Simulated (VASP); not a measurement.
Method: PBE GGA, VASP's PBE PAW potentials (set 64) (plane waves; VASP 6.6.1).

Input for VASP

File POSCAR:
```
CeO2(110) slab
1
    3.8636002133     0.0000000000     0.0000000000
    0.0000000000     5.4639553731    -0.0000000000
   -0.0000000000    -0.0000000000    26.7403986312
Ce O
6 12
Direct
  1.0000000000   0.0000000000   0.3274817701
  0.5000000000   0.5000000000   0.3873057887
  1.0000000000   0.0000000000   0.4655725935
  0.5000000000   0.5000000000   0.5344274065
  1.0000000000   0.0000000000   0.6126942113
  0.5000000000   0.5000000000   0.6725182299
  0.5000000000   0.2380112932   0.3194548543
  0.0000000000   0.2484116800   0.3911502745
  1.0000000000   0.7515883200   0.3911502745
  0.5000000000   0.7619887068   0.3194548543
  0.5000000000   0.2503378127   0.4633048821
  0.0000000000   0.2496621873   0.5366951179
  1.0000000000   0.7503378127   0.5366951179
  0.5000000000   0.7496621873   0.4633048821
  0.5000000000   0.2515883200   0.6088497255
  1.0000000000   0.2619887068   0.6805451457
  0.0000000000   0.7380112932   0.6805451457
  0.5000000000   0.7484116800   0.6088497255
```

**KPOINTS**
```
Automatic mesh
0
G
 5 4 1
0 0 0
```

INCAR:
```
! general
SYSTEM =CeO2(110) slab
PREC   =Normal
ENCUT  =450
LREAL  =Auto
LASPH  =T

! electronic loop
EDIFF  =1E-5
NELM   =100
NELMIN =4
ALGO   =Normal
LMAXMIX=6

! smearing
ISMEAR =0
SIGMA  =0.05

! functional
GGA    =PE

! ions
IBRION =2
NSW    =120
ISIF   =2
EDIFFG =-0.03

! output
LWAVE  =T
LCHARG =F

! other
LDIPOL =T
IDIPOL =3
DIPOL  =0.5 0.5 0.5
```

POTCAR, in this order: Ce O (PBE.64 set). Program: vasp_std.

The run wrote:

### OSZICAR
```
...
DAV:  95    -0.154777521899E+03    0.46097E-03   -0.58857E-04  2376   0.987E-02    0.259E-01
DAV:  96    -0.154776673123E+03    0.84878E-03   -0.52928E-03  2280   0.327E-01    0.172E-01
DAV:  97    -0.154776798639E+03   -0.12552E-03   -0.20237E-03  2416   0.174E-01    0.139E-01
DAV:  98    -0.154776787482E+03    0.11158E-04   -0.10436E-04  2056   0.479E-02    0.137E-01
DAV:  99    -0.154776710968E+03    0.76513E-04   -0.85953E-05  1712   0.437E-02    0.117E-01
DAV: 100    -0.154776648174E+03    0.62795E-04   -0.13452E-04  2024   0.512E-02
   1 F= -.15477665E+03 E0= -.15477665E+03  d E =-.154777E+03
       N       E                     dE             d eps       ncg     rms          rms(c)
DAV:   1    -0.154634627317E+03    0.14208E+00   -0.51240E+01  1812   0.274E+01    0.308E+00
DAV:   2    -0.154853463929E+03   -0.21884E+00   -0.33272E+00  2744   0.107E+01    0.591E+00
DAV:   3    -0.154925381312E+03   -0.71917E-01   -0.46445E-01  2744   0.280E+00    0.649E+00
DAV:   4    -0.154942266432E+03   -0.16885E-01   -0.15933E-01  2736   0.201E+00    0.643E+00
DAV:   5    -0.154961874862E+03   -0.19608E-01   -0.23106E-01  2784   0.211E+00    0.596E+00
DAV:   6    -0.155168447519E+03   -0.20657E+00   -0.14252E+00  2304   0.538E+00    0.492E+00
DAV:   7    -0.155066937074E+03    0.10151E+00   -0.52503E-01  2252   0.336E+00    0.433E+00
DAV:   8    -0.154963092097E+03    0.10384E+00   -0.17829E-01  2720   0.188E+00    0.307E+00
DAV:   9    -0.154899525332E+03    0.63567E-01   -0.66143E-02  2520   0.137E+00    0.243E+00
DAV:  10    -0.154855509687E+03    0.44016E-01   -0.14189E-01  2384   0.144E+00    0.147E+00
DAV:  11    -0.154869202775E+03   -0.13693E-01   -0.34250E-02  2504   0.773E-01    0.165E+00
DAV:  12    -0.154868077203E+03    0.11256E-02   -0.65073E-03  2472   0.334E-01    0.169E+00
DAV:  13    -0.154824911031E+03    0.43166E-01   -0.12813E-01  2496   0.194E+00    0.718E-01
DAV:  14    -0.154830327099E+03   -0.54161E-02   -0.86139E-02  2344   0.104E+00    0.404E-01
DAV:  15    -0.154834008916E+03   -0.36818E-02   -0.14209E-02  2696   0.531E-01    0.574E-01
DAV:  16    -0.154834800546E+03   -0.79163E-03   -0.78458E-03  2336   0.368E-01    0.638E-01
DAV:  17    -0.154829222786E+03    0.55778E-02   -0.15020E-02  2584   0.667E-01    0.317E-01
DAV:  18    -0.154829739394E+03   -0.51661E-03   -0.11927E-02  2392   0.385E-01    0.614E-02
DAV:  19    -0.154829825561E+03   -0.86166E-04   -0.49491E-04  2784   0.106E-01    0.671E-02
DAV:  20    -0.154829824558E+03    0.10030E-05   -0.16757E-04  2368   0.777E-02    0.280E-02
DAV:  21    -0.154829857124E+03   -0.32566E-04   -0.24353E-04  2528   0.555E-02    0.238E-02
DAV:  22    -0.154829884495E+03   -0.27371E-04   -0.20672E-05  1376   0.292E-02    0.297E-02
DAV:  23    -0.154829881821E+03    0.26732E-05   -0.11010E-05  1168   0.272E-02
   2 F= -.15482988E+03 E0= -.15482988E+03  d E =-.532336E-01
       N       E                     dE             d eps       ncg     rms          rms(c)
DAV:   1    -0.154809991203E+03    0.19893E-01   -0.62368E+00  1556   0.919E+00    0.937E-01
DAV:   2    -0.154853438188E+03   -0.43447E-01   -0.57960E-01  2696   0.480E+00    0.199E+00
DAV:   3    -0.154859517345E+03   -0.60792E-02   -0.70346E-02  2776   0.107E+00    0.198E+00
DAV:   4    -0.154859519626E+03   -0.22814E-05   -0.23470E-02  2736   0.722E-01    0.195E+00
DAV:   5    -0.154859188000E+03    0.33163E-03   -0.18718E-02  2696   0.586E-01    0.191E+00
DAV:   6    -0.154858698300E+03    0.48970E-03   -0.20894E-02  2592   0.617E-01    0.176E+00
DAV:   7    -0.154876227052E+03   -0.17529E-01   -0.88411E-02  2304   0.121E+00    0.197E+00
DAV:   8    -0.154955814994E+03   -0.79588E-01   -0.32390E-01  2192   0.237E+00    0.327E+00
DAV:   9    -0.154976063097E+03   -0.20248E-01   -0.86941E-02  2296   0.127E+00    0.350E+00
DAV:  10    -0.154941385860E+03    0.34677E-01   -0.16966E-02  2896   0.716E-01    0.311E+00
DAV:  11    -0.154906216746E+03    0.35169E-01   -0.57321E-02  2368   0.834E-01    0.241E+00
DAV:  12    -0.154904940229E+03    0.12765E-02   -0.53085E-03  2240   0.357E-01    0.236E+00
DAV:  13    -0.154897164622E+03    0.77756E-02   -0.22828E-03  2296   0.209E-01    0.219E+00
DAV:  14    -0.154884161593E+03    0.13003E-01   -0.91450E-03  2296   0.372E-01    0.184E+00
DAV:  15    -0.154862783267E+03    0.21378E-01   -0.36711E-02  2256   0.785E-01    0.115E+00
DAV:  16    -0.154857256022E+03    0.55272E-02   -0.20331E-02  2328   0.550E-01    0.762E-01
DAV:  17    -0.154856902307E+03    0.35372E-03   -0.13655E-03  2880   0.156E-01    0.725E-01
DAV:  18    -0.154855437475E+03    0.14648E-02   -0.10789E-03  2448   0.147E-01    0.620E-01
DAV:  19    -0.154854459207E+03    0.97827E-03   -0.11946E-03  2504   0.130E-01    0.515E-01
DAV:  20    -0.154852559819E+03    0.18994E-02   -0.44309E-03  2424   0.313E-01    0.267E-01
DAV:  21    -0.154852308229E+03    0.25159E-03   -0.40468E-03  2360   0.240E-01    0.143E-01
DAV:  22    -0.154852330874E+03   -0.22645E-04   -0.42004E-04  2896   0.808E-02    0.103E-01
DAV:  23    -0.154852339646E+03   -0.87720E-05   -0.48386E-05  1792   0.370E-02
   3 F= -.15485234E+03 E0= -.15485234E+03  d E =-.756915E-01
       N       E                     dE             d eps       ncg     rms          rms(c)
DAV:   1    -0.154846364815E+03    0.59661E-02   -0.27923E+00  1592   0.645E+00    0.389E-01
DAV:   2    -0.154859469573E+03   -0.13105E-01   -0.15538E-01  2712   0.228E+00    0.567E-01
DAV:   3    -0.154860538831E+03   -0.10693E-02   -0.17843E-02  2792   0.623E-01    0.396E-01
DAV:   4    -0.154860728299E+03   -0.18947E-03   -0.96938E-03  2840   0.455E-01    0.487E-01
DAV:   5    -0.154860433932E+03    0.29437E-03   -0.20361E-03  2888   0.274E-01    0.299E-01
DAV:   6    -0.154860398826E+03    0.35106E-04   -0.25466E-03  2624   0.251E-01    0.162E-01
DAV:   7    -0.154860242110E+03    0.15672E-03   -0.18785E-03  2808   0.206E-01    0.127E-01
DAV:   8    -0.154860180470E+03    0.61641E-04   -0.68402E-04  2536   0.129E-01    0.419E-02
DAV:   9    -0.154860187875E+03   -0.74048E-05   -0.12502E-04  2024   0.497E-02    0.275E-02
DAV:  10    -0.154860185642E+03    0.22328E-05   -0.28682E-05  1408   0.298E-02
   4 F= -.15486019E+03 E0= -.15486019E+03  d E =-.784600E-02
       N       E                     dE             d eps       ncg     rms          rms(c)
DAV:   1    -0.154859573166E+03    0.61471E-03   -0.21655E-01  1636   0.179E+00    0.123E-01
DAV:   2    -0.154860567741E+03   -0.99458E-03   -0.12020E-02  2720   0.646E-01    0.158E-01
DAV:   3    -0.154860654013E+03   -0.86272E-04   -0.15268E-03  2808   0.185E-01    0.100E-01
DAV:   4    -0.154860662922E+03   -0.89084E-05   -0.83155E-04  2768   0.134E-01    0.129E-01
DAV:   5    -0.154860641769E+03    0.21152E-04   -0.15836E-04  2584   0.752E-02    0.726E-02
DAV:   6    -0.154860643852E+03   -0.20829E-05   -0.17071E-04  2040   0.666E-02    0.366E-02
DAV:   7    -0.154860636289E+03    0.75635E-05   -0.12320E-04  1824   0.584E-02    0.295E-02
DAV:   8    -0.154860634242E+03    0.20467E-05   -0.24940E-05  1384   0.307E-02
   5 F= -.15486063E+03 E0= -.15486063E+03  d E =-.829460E-02
       N       E                     dE             d eps       ncg     rms          rms(c)
DAV:   1    -0.154860324706E+03    0.31158E-03   -0.39155E-01  1584   0.237E+00    0.103E-01
DAV:   2    -0.154861594730E+03   -0.12700E-02   -0.14533E-02  2552   0.675E-01    0.208E-01
DAV:   3    -0.154861659870E+03   -0.65140E-04   -0.10411E-03  2848   0.145E-01    0.178E-01
DAV:   4    -0.154861684361E+03   -0.24491E-04   -0.45116E-04  2696   0.987E-02    0.196E-01
DAV:   5    -0.154861633660E+03    0.50701E-04   -0.20105E-04  2528   0.773E-02    0.140E-01
DAV:   6    -0.154861625487E+03    0.81731E-05   -0.24340E-04  2240   0.669E-02    0.773E-02
DAV:   7    -0.154861630636E+03   -0.51490E-05   -0.20318E-04  1824   0.596E-02    0.776E-02
DAV:   8    -0.154861612143E+03    0.18493E-04   -0.15040E-04  1784   0.601E-02    0.489E-02
DAV:   9    -0.154861609288E+03    0.28555E-05   -0.89393E-06  1152   0.186E-02
   6 F= -.15486161E+03 E0= -.15486161E+03  d E =-.975046E-03
```

**OUTCAR**
```
------------------------ aborting loop because EDIFF is reached ----------------------------------------
  FORCE on cell =-STRESS in cart. coord.  units (eV):
  Direction    XX          YY          ZZ          XY          YZ          ZX
  --------------------------------------------------------------------------------------
  Total      -10.7592483     -0.1288645     -2.7659131      0.0000000      0.0000000      0.0000000
  in kB      -30.5369255     -0.3657435     -7.8502216      0.0000000      0.0000000      0.0000000
  external PRESSURE =     -12.9176302 kB  Pullay stress =       0.0000000 kB
  volume of cell :      564.50
      direct lattice vectors                 reciprocal lattice vectors
     3.863600213  0.000000000  0.000000000     0.258825951  0.000000000  0.000000000
     0.000000000  5.463955373  0.000000000     0.000000000  0.183017600  0.000000000
     0.000000000  0.000000000 26.740398631     0.000000000  0.000000000  0.037396600
 POSITION                                       TOTAL-FORCE (eV/Angst)
 -----------------------------------------------------------------------------------
      0.00000      0.00000      8.71022         0.000000     -0.000000      0.009168
      1.93180      2.73198     10.35449         0.000000     -0.000000      0.011954
      0.00000      0.00000     12.46202         0.000000     -0.000000     -0.012637
      1.93180      2.73198     14.27838         0.000000     -0.000000      0.012637
      0.00000      0.00000     16.38591         0.000000     -0.000000     -0.011954
      1.93180      2.73198     18.03018         0.000000     -0.000000     -0.009168
      1.93180      1.29436      8.56362        -0.000000      0.001153      0.021262
      0.00000      1.35984     10.46295         0.000000      0.006338     -0.001893
      0.00000      4.10411     10.46295         0.000000     -0.006338     -0.001893
      1.93180      4.16960      8.56362         0.000000     -0.001153      0.021262
      1.93180      1.36342     12.39754         0.000000      0.002825      0.014741
      0.00000      1.36855     14.34286         0.000000     -0.002825     -0.014741
      3.86360      4.09540     14.34286         0.000000      0.002825     -0.014741
      1.93180      4.10053     12.39754         0.000000     -0.002825      0.014741
      1.93180      1.37213     16.27745         0.000000     -0.006338      0.001893
      0.00000      1.43762     18.17677         0.000000     -0.001153     -0.021262
      0.00000      4.02633     18.17677         0.000000      0.001153     -0.021262
      1.93180      4.09182     16.27745        -0.000000      0.006338      0.001893
 -----------------------------------------------------------------------------------
    total drift:                                0.000000      0.000000      0.000000
  FREE ENERGIE OF THE ION-ELECTRON SYSTEM (eV)
  ---------------------------------------------------
  free  energy   TOTEN  =      -154.8616092880 eV

  energy  without entropy=     -154.8616092880  energy(sigma->0) =     -154.86160929

 reached required accuracy - stopping structural energy minimisation
```
(Selected blocks of OUTCAR.)

### CONTCAR
```
CeO2(110) slab
   1.00000000000000
     3.8636002132999998    0.0000000000000000    0.0000000000000000
     0.0000000000000000    5.4639553731000001    0.0000000000000000
     0.0000000000000000    0.0000000000000000   26.7403986312000015
  Ce              O
     6    12
Direct
     0.0000000000000000    0.0000000000000000    0.3257325370504633
     0.5000000000000000    0.5000000000000000    0.3872225941014869
     0.0000000000000000    0.0000000000000000    0.4660370109579636
     0.5000000000000000    0.5000000000000000    0.5339629890420365
     0.0000000000000000    0.0000000000000000    0.6127774058985130
     0.5000000000000000    0.5000000000000000    0.6742674629495368
     0.5000000000000000    0.2368899949151003    0.3202504184528180
     0.0000000000000000    0.2488751595000271    0.3912788723506542
     0.0000000000000000    0.7511248404999730    0.3912788723506542
     0.5000000000000000    0.7631100050848998    0.3202504184528180
     0.5000000000000000    0.2495306219330435    0.4636258365481558
     0.0000000000000000    0.2504693780669565    0.5363741634518440
     1.0000000000000000    0.7495306219330434    0.5363741634518440
     0.5000000000000000    0.7504693780669566    0.4636258365481558
     0.5000000000000000    0.2511248404999729    0.6087211276493459
     0.0000000000000000    0.2631100050848997    0.6797495815471820
     0.0000000000000000    0.7368899949151002    0.6797495815471820
     0.5000000000000000    0.7488751595000270    0.6087211276493459
```

At this cut-off the stress carries a Pulay error, which pulls relaxed volumes low.

The cell is a thin slab with vacuum, built from CeO2 (fluorite): (110) face. The run is not spin-polarised, so no magnetic state was tried.
